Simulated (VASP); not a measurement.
The system is HfGe.

```
CELL_PARAMETERS angstrom
3.55397 0.00000 0.00000
0.00000 3.55397 0.00000
0.00000 0.00000 3.70602
ATOMIC_POSITIONS crystal
Hf 0.50000 0.50000 0.00000
Ge 0.50000 0.50000 0.50000
```

The cell was built by a generator and needn't be a form met in nature.

```yaml
Program: VASP 6.6.1
Task: relaxation of cell and atoms
Functional: PBE
Potentials_or_basis: VASP PAW PBE potentials, release 64 (Hf_pv, Ge_d)
Cutoff: 520 eV
k_mesh: 6 × 6 × 6
Occupations: gaussian, width 0.15 eV
Spin: no spin polarisation
```

At the start: pressure 88.3 GPa; volume 23.40 Å³/atom.

Problem. How do energy, volume and symmetry change on relaxing?

Solution. Over 20 steps the energy falls by 6439.1 meV/atom and the volume is 22.64 Å³/atom (-3.3 %); space group P4/mmm (No. 123, to 0.05 Å).

The path:
```
step  energy change (eV)  largest force (eV/Å)  pressure (GPa)  volume (Å³)
   1              0.0000                0.0000           88.32        46.81
   2             23.3774                0.0000          -77.43       127.27
   3             -7.4143                0.0000          -26.99        88.18
   4            -10.4044                0.0000          -17.67        77.37
   5            -11.5349                0.0000          -10.52        68.95
   6            -11.6025                0.0000           -7.99        66.42
   7            -11.6031                0.0000           -7.55        66.80
   8            -11.5994                0.0000           -7.97        67.19
   9            -12.5053                0.0000           -6.09        55.36
  10            -12.6822                0.0000           -7.27        52.38
  11            -12.8581                0.0000           -3.00        46.65
  12            -12.8587                0.0000           -2.82        46.03
  13            -12.8183                0.0000            6.37        43.02
  14            -12.8764                0.0000            0.66        44.91
  15            -12.8765                0.0000            0.80        44.93
  16            -12.8716                0.0000           -0.07        45.48
  17            -12.8763                0.0000           -1.59        44.99
  18            -12.8764                0.0000            0.65        44.95
  19            -12.8779                0.0000            0.36        45.45
  20            -12.8781                0.0000           -0.40        45.27
```

Final structure:
```yaml
crystal:
  lattice:
    - [2.90054, 0.00000, 0.00000]
    - [0.00000, 2.90054, 0.00000]
    - [0.00000, 0.00000, 5.38142]
  atoms:
    - { symbol: Hf, position: [0.50000, 0.50000, 0.00000] }
    - { symbol: Ge, position: [0.50000, 0.50000, 0.50000] }
```

Cost: the PBE cell relaxation behind this (2 atoms in its input) took 3.2 min (wall time) on one MPI rank of Intel Xeon Platinum 8259CL (Skylake/Cascade Lake). Command: `mpirun -np 1 vasp_std > vasp.out`. The host was shared with other jobs.
